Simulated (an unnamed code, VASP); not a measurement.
# PtSeS: VASP beside the unnamed code, part 2 of 2

Wanted: the spread between two codes on one cell, functional and k mesh. The structure shown is the start of the unnamed-code relaxation below; VASP solves that cell, so the two are compared at the walk's first step.

VASP 6.6.1 and the unnamed code.

So far: Starting point; the unnamed code: relaxation, PBEsol with D3(BJ); VASP: single point, PBEsol with D3(BJ), start cell, pair 1.

### 4. Differences

Known differences besides the potentials themselves: the unnamed code cuts the interaction across the vacuum, VASP repeats the sheet with a dipole correction (LDIPOL); the data sets hold 80 valence electrons in the unnamed code (on its PAW soft_1 files) and 44 in VASP; the cutoff is 420 eV in the unnamed code and 400 eV in VASP; the unnamed code makes its cores anew for this functional, VASP keeps those of its PBE data sets. Total energies have different zeros and are not compared.

Forces (eV/Å; atoms numbered as in POSCAR):

| atom | unnamed code x, y, z | VASP x, y, z |
| --- | --- | --- |
| Pt1 | 0.000, 0.000, 1.009 | 0.000, 0.000, 1.033 |
| Pt2 | 0.000, 0.000, -1.009 | 0.000, 0.000, -1.033 |
| S3 | 0.000, 0.000, -1.268 | 0.000, 0.000, -1.286 |
| S4 | 0.000, 0.000, 1.268 | 0.000, 0.000, 1.286 |
| Se5 | 0.000, 0.000, 0.051 | 0.000, 0.000, 0.040 |
| Se6 | 0.000, 0.000, -0.051 | 0.000, 0.000, -0.040 |

The forces differ by 11 meV/Å r.m.s., which is 1.9 % of the r.m.s. force of 0.550 eV/Å (both taken over all components). Where the cell holds vacuum, a pressure given here is an average over it and none of the material.

### 5. The unnamed code: relaxation, PBEsol with D3(BJ)

The two programs are compared at the cell with which this relaxation starts, whose forces are those of its first step.

The structure compared here is the start of the unnamed-code relaxation; VASP solves that cell, so the two are compared at the walk's first step.

input.yaml reads:

```yaml
crystal:
  lattice:
    - [3.66, 0.0, 0.0]
    - [-1.83, 3.1696529779, 0.0]
    - [0.0, 0.0, 43.4]
  atoms:
    - { symbol: Pt, position: [0.0, 0.0, 0.4359447004] }
    - { symbol: S, position: [0.3333333333, 0.6666666667, 0.465437788] }
    - { symbol: Se, position: [0.6666666667, 0.3333333333, 0.4064516129] }
    - { symbol: Pt, position: [0.6666666667, 0.3333333333, 0.5640552996] }
    - { symbol: S, position: [0.0, 0.0, 0.534562212] }
    - { symbol: Se, position: [0.3333333333, 0.6666666667, 0.5935483871] }
  periodic: [true, true, false]
kpoints:
  mp_grid: { grid: [6, 6, 1] }
hamiltonian:
  xc: pbesol
  dispersion: d3bj
  pseudopotentials: { kind: paw, paw: { folder: soft_1 }, xc_functional: pbe }
scf:
  occupations: { method: fermi_dirac, width: 0.02 }
relax:
  f_tol: 0.01
  max_steps: 100
  cell: {}
output:
  write_density: true
  write_potential: true
  elf: true
  volumetric_format: npy
```

Run with:

```bash
$ dft run input.yaml --threads 8 --pin off --max-ram 17510MiB --backend cpu --events-out ev --progress --plain --runs-dir out
```

Numbers of over 12 decimals in the logs are rounded to 6 here.

Output:

```text
[...]
Crystal: 6 atoms, lattice volume = 503.480 Å³
Basis set: ecut = 420 eV, 9769 PW (Γ), exchange–correlation on 50×50×600 points (8 copies of the dense FFT grid, shifted against one another)
Bands: 48, of which v1, the nominal top of the filled ones, is band 40 counted from 1 (39 counted from 0)
Symmetry: 6 space group operations
[...]
k-points: 7 of 36 (time reversal used)
[...]
cell:  # Å, volume = 485.4636 Å³
    - [3.593918, 0.0, 0]
    - [-1.796959, 3.112424, 0]
    - [0, 0, 43.4]
  atoms:
    - { symbol: Pt, position: [0, 0, 0.445259] }
    - { symbol: S, position: [0.333333, 0.666667, 0.472827] }
    - { symbol: Se, position: [0.666667, 0.333333, 0.414347] }
    - { symbol: Pt, position: [0.666667, 0.333333, 0.554655] }
    - { symbol: S, position: [0, 0, 0.527342] }
    - { symbol: Se, position: [0.333333, 0.666667, 0.585570] }
[key lines of the parts left out:]
SCF converged after 9 iterations
Free energy (F): -37393.068688 eV
Fermi energy:    -4.591724 eV
P = ½ c Tr σ = 0.0091 N/m
```

It took 19 s on 8 threads of Arm Neoverse V1, shared host; peak memory 1.1 GiB.

### 6. VASP: single point, PBEsol with D3(BJ), start cell, pair 2

The same cell, functional, mesh and smearing now go to VASP, with its own data sets.

INCAR reads:

```
SYSTEM = PtSeS
PREC = Accurate
ENCUT = 400
EDIFF = 1E-06
NELM = 120
ISMEAR = -1
SIGMA = 0.02
LREAL = .FALSE.
ALGO = Normal
GGA = PS
IVDW = 12
NBANDS = 28
LASPH = .TRUE.
LORBIT = 11
LWAVE = .FALSE.
LCHARG = .FALSE.
ISIF = 2
LDIPOL = .TRUE.
IDIPOL = 3
DIPOL = 0.5 0.5 0.5
LVHAR = .TRUE.
GGA_COMPAT = .FALSE.
EFERMI = MIDGAP
NELMDL = -8
KPAR = 2
```

POSCAR reads:

```
PtSeS
1.0
    3.6600000000      0.0000000000      0.0000000000
   -1.8300000000      3.1696530000      0.0000000000
    0.0000000000      0.0000000000     43.4000000000
Pt S Se
2 2 2
Direct
    0.0000000000      0.0000000000      0.4359447005
    0.6666666667      0.3333333333      0.5640552995
    0.3333333333      0.6666666667      0.4654377880
    0.0000000000      0.0000000000      0.5345622120
    0.6666666667      0.3333333333      0.4064516129
    0.3333333333      0.6666666667      0.5935483871
```

KPOINTS reads:

```
Automatic mesh
0
Gamma
6 6 1
0 0 0
```

PAW data sets: Pt, S and Se (PBE family, release 64).

Run with:

```bash
$ mpirun -np 2 vasp_std
```

Output:

```text
[banner, memory and clock lines left out]
running    2 mpi-ranks, on    1 nodes
[...]
[... a notice as in an earlier step ...]

 LDA part: xc-table for (Slater+PW92), standard interpolation
 POSCAR, INCAR and KPOINTS ok, starting setup
[...]
entering main loop
       N       E                     dE             d eps       ncg     rms          rms(c)
DAV:   1     0.341741330587E+03    0.34174E+03   -0.13063E+04   408   0.943E+02
DAV:   2     0.105381251278E+02   -0.33120E+03   -0.32221E+03   628   0.200E+02
DAV:   3    -0.338381850452E+02   -0.44376E+02   -0.44004E+02   484   0.847E+01
DAV:   4    -0.348218282714E+02   -0.98364E+00   -0.97173E+00   528   0.149E+01
[...]
DAV:  25    -0.325202614545E+02   -0.27859E-05   -0.54759E-08   260   0.691E-04    0.315E-04
DAV:  26    -0.325202633245E+02   -0.18700E-05   -0.47917E-08   252   0.521E-04    0.135E-04
DAV:  27    -0.325202639694E+02   -0.64494E-06   -0.16864E-08   252   0.358E-04
   1 F= -.34153404E+02 E0= -.34153404E+02  d E =-.519644E-14
```

From OUTCAR (step 6):

```text
 Edisp (eV)   -1.63314

  Total      -5.11505    -5.11505    -3.95084     0.00000     0.00000     0.00000
  in kB     -16.27714   -16.27714   -12.57237     0.00000     0.00000     0.00000
  external pressure =      -15.04 kB  Pullay stress =        0.00 kB

 POSITION                                       TOTAL-FORCE (eV/Angst)
 -----------------------------------------------------------------------------------
      0.00000      0.00000     18.92000         0.000000     -0.000000      1.163469
      1.83000      1.05655     24.48000         0.000000      0.000000     -1.183382
     -0.00000      2.11310     20.20000         0.000000     -0.000000     -0.964036
      0.00000      0.00000     23.20000         0.000000     -0.000000      0.980132
      1.83000      1.05655     17.64000        -0.000000      0.000000      0.037875
     -0.00000      2.11310     25.76000        -0.000000     -0.000000     -0.034059
 -----------------------------------------------------------------------------------
    total drift:                               -0.000000      0.000000     -0.000095

  FREE ENERGIE OF THE ION-ELECTRON SYSTEM (eV)
  ---------------------------------------------------
  free  energy   TOTEN  =       -34.1534042994 eV

  energy  without entropy=      -34.1534042994  energy(sigma->0) =      -34.15340430

[... 2 parts as in an earlier step ...]

[... 1 further part left out ...]
[key lines of the parts left out:]
E-fermi :  -2.1329
```

### 7. Comparison

What differs besides the data sets and the points named for the pairs above, as far as they apply: the data sets hold 80 valence electrons in the unnamed code (on its PAW soft_1 files) and 44 in VASP. Total energies have different zeros and are not compared.

Forces (eV/Å; atoms numbered as in POSCAR):

| atom | unnamed code x, y, z | VASP x, y, z |
| --- | --- | --- |
| Pt1 | 0.000, 0.000, 1.140 | 0.000, 0.000, 1.163 |
| Pt2 | 0.000, 0.000, -1.160 | 0.000, 0.000, -1.183 |
| S3 | 0.000, 0.000, -0.949 | 0.000, 0.000, -0.964 |
| S4 | 0.000, 0.000, 0.965 | 0.000, 0.000, 0.980 |
| Se5 | 0.000, 0.000, 0.049 | 0.000, 0.000, 0.038 |
| Se6 | 0.000, 0.000, -0.045 | 0.000, 0.000, -0.034 |

The forces differ by 10 meV/Å r.m.s., which is 2.0 % of the r.m.s. force of 0.508 eV/Å (both taken over all components). Where the cell holds vacuum, a pressure given here is an average over it and none of the material.

### 8. The unnamed code: relaxation, PBEsol with D3(BJ)

The two programs are compared at the cell with which this relaxation starts, whose forces are those of its first step.

The structure compared here is the start of the unnamed-code relaxation; VASP solves that cell, so the two are compared at the walk's first step.

input.yaml, the sections that differ from step 5:

```yaml
crystal:
  lattice:
    - [3.66, 0.0, 0.0]
    - [-1.83, 3.1696529779, 0.0]
    - [0.0, 0.0, 43.5]
  atoms:
    - { symbol: Pt, position: [0.0, 0.0, 0.4355172414] }
    - { symbol: S, position: [0.3333333333, 0.6666666667, 0.4649425288] }
    - { symbol: Se, position: [0.6666666667, 0.3333333333, 0.406091954] }
    - { symbol: Pt, position: [0.6666666667, 0.3333333333, 0.5644827586] }
    - { symbol: S, position: [0.0, 0.0, 0.593908046] }
    - { symbol: Se, position: [0.3333333333, 0.6666666667, 0.5350574712] }
  periodic: [true, true, false]
# kpoints, hamiltonian, scf, relax: as in step 5
# output: removed
```

Run with:

```bash
$ dft run input.yaml --threads 8 --pin off --max-ram 17510MiB --backend cpu --events-out ev --progress --plain --runs-dir out
```

Output:

```text
[...]
Crystal: 6 atoms, lattice volume = 504.640 Å³
Basis set: ecut = 420 eV, 9769 PW (Γ), exchange–correlation on 50×50×600 points (8 copies of the dense FFT grid, shifted against one another)
Bands: 48, of which v1, the nominal top of the filled ones, is band 40 counted from 1 (39 counted from 0)
Symmetry: 6 space group operations
[...]
k-points: 7 of 36 (time reversal used)
[...]
- [3.587696, -2.675779948954468e-18, 0]
    - [-1.793848, 3.107036, 0]
    - [0, 0, 43.5]
  atoms:
    - { symbol: Pt, position: [-4.3661185520418415e-18, 0, 0.433294] }
    - { symbol: S, position: [0.333333, 0.666667, 0.460842] }
    - { symbol: Se, position: [0.666667, 0.333333, 0.402482] }
    - { symbol: Pt, position: [0.666667, 0.333333, 0.568826] }
    - { symbol: S, position: [5.047943273632514e-18, 0, 0.596479] }
    - { symbol: Se, position: [0.333333, 0.666667, 0.538077] }
[key lines of the parts left out:]
SCF converged after 10 iterations
Free energy (F): -37392.835830 eV
Fermi energy:    -5.083492 eV
P = ½ c Tr σ = 0.0032 N/m
```

Run time: 20 s. Hardware: 8 threads of Arm Neoverse V1, shared host; peak memory 1.1 GiB.

### 9. VASP: single point, PBEsol with D3(BJ), start cell, pair 3

The same cell, functional, mesh and smearing now go to VASP, with its own data sets.

INCAR is that of step 6.

POSCAR reads:

```
PtSeS
1.0
    3.6600000000      0.0000000000      0.0000000000
   -1.8300000000      3.1696530000      0.0000000000
    0.0000000000      0.0000000000     43.5000000000
Pt S Se
2 2 2
Direct
    0.0000000000      0.0000000000      0.4355172414
    0.6666666667      0.3333333333      0.5644827586
    0.3333333333      0.6666666667      0.4649425287
    0.0000000000      0.0000000000      0.5939080460
    0.6666666667      0.3333333333      0.4060919540
    0.3333333333      0.6666666667      0.5350574713
```

KPOINTS is that of step 6.

Run with:

```bash
$ mpirun -np 2 vasp_std
```

Output:

```text
[... set-up lines as in an earlier step ...]
 entering main loop
       N       E                     dE             d eps       ncg     rms          rms(c)
DAV:   1     0.332744719007E+03    0.33274E+03   -0.12963E+04   408   0.934E+02
DAV:   2     0.914731578817E+01   -0.32360E+03   -0.31356E+03   604   0.195E+02
DAV:   3    -0.336660101213E+02   -0.42813E+02   -0.42324E+02   516   0.827E+01
DAV:   4    -0.346009698624E+02   -0.93496E+00   -0.92358E+00   464   0.141E+01
[...]
DAV:  27    -0.323633894374E+02   -0.22855E-05   -0.21506E-08   252   0.479E-04    0.192E-04
DAV:  28    -0.323633907697E+02   -0.13323E-05   -0.18529E-08   240   0.314E-04    0.162E-04
DAV:  29    -0.323633914201E+02   -0.65035E-06   -0.76728E-09   244   0.263E-04
   1 F= -.34023962E+02 E0= -.34023962E+02  d E =-.127384E-08
```

Hardware: 2 MPI ranks of Intel Xeon Platinum 8488C (Sapphire Rapids), shared host.

OUTCAR, selected parts (step 9):

```text
 Edisp (eV)   -1.66057

  Total      -4.67108    -4.67108    -2.03353     0.00000     0.00000     0.00000
  in kB     -14.83017   -14.83017    -6.45623     0.00000     0.00000     0.00000
  external pressure =      -12.04 kB  Pullay stress =        0.00 kB

 POSITION                                       TOTAL-FORCE (eV/Angst)
 -----------------------------------------------------------------------------------
      0.00000      0.00000     18.94500         0.000000     -0.000000      1.007447
      1.83000      1.05655     24.55500         0.000000      0.000000      1.064370
     -0.00000      2.11310     20.22500         0.000000     -0.000000     -1.302727
      0.00000      0.00000     25.83500         0.000000      0.000000     -1.090574
      1.83000      1.05655     17.66500        -0.000000     -0.000000      0.029945
     -0.00000      2.11310     23.27500        -0.000000      0.000000      0.291538
 -----------------------------------------------------------------------------------
    total drift:                               -0.000001     -0.000001      0.000087

  FREE ENERGIE OF THE ION-ELECTRON SYSTEM (eV)
  ---------------------------------------------------
  free  energy   TOTEN  =       -34.0239619353 eV

  energy  without entropy=      -34.0239619341  energy(sigma->0) =      -34.02396193

[... 1 part as in an earlier step ...]

[... 2 further parts left out ...]
[key lines of the parts left out:]
E-fermi :  -2.2637
```

### 10. Differences

What differs besides the data sets and the points named for the pairs above, as far as they apply: the data sets hold 80 valence electrons in the unnamed code (on its PAW soft_1 files) and 44 in VASP. Total energies have different zeros and are not compared.

Forces (eV/Å; atoms numbered as in POSCAR):

| atom | unnamed code x, y, z | VASP x, y, z |
| --- | --- | --- |
| Pt1 | 0.000, 0.000, 0.984 | 0.000, 0.000, 1.007 |
| Pt2 | 0.000, 0.000, 1.038 | 0.000, 0.000, 1.064 |
| S3 | 0.000, 0.000, -1.288 | 0.000, 0.000, -1.303 |
| S4 | 0.000, 0.000, -1.076 | 0.000, 0.000, -1.091 |
| Se5 | 0.000, 0.000, 0.041 | 0.000, 0.000, 0.030 |
| Se6 | 0.000, 0.000, 0.301 | 0.000, 0.000, 0.292 |

The forces differ by 10 meV/Å r.m.s., which is 1.9 % of the r.m.s. force of 0.533 eV/Å (both taken over all components). Where the cell holds vacuum, a pressure given here is an average over it and none of the material.

### 11. Summary of results

| Item | Value |
| --- | --- |
| r.m.s. force difference (single point, PBEsol with D3(BJ), start cell, pair 1) | 1.9 % of the r.m.s. force |
| r.m.s. force difference (single point, PBEsol with D3(BJ), start cell, pair 2) | 2.0 % of the r.m.s. force |
| r.m.s. force difference (single point, PBEsol with D3(BJ), start cell, pair 3) | 1.9 % of the r.m.s. force |

**Reading.** The r.m.s. force difference is 2.0 % of the r.m.s. force (single point, PBEsol with D3(BJ), start cell, pair 2), within the 3 % picked in this series as the mark of a large difference. The data sets hold unlike numbers of valence electrons (80 in the unnamed code and 44 in VASP), so part of the differences may come from the potentials. 3 further pairs of this series are not shown here. How closely two codes agree says nothing of how well the functional describes the real material.

[Lines on the potential files, build, host, timing and source positions are cut from VASP's logs without a mark.]

[Logs are printed without paths, hosts, clocks, repeated set-up lines and the standing remarks that a program may print on its own settings, such as how far it seeks lower states.]

[Hosts, paths, dates, database ids (printed as entryN), source tags and the programs' standing remarks are cut or masked in the printed files.]

[VASP runs that did not converge can be left out without a line of their own.]
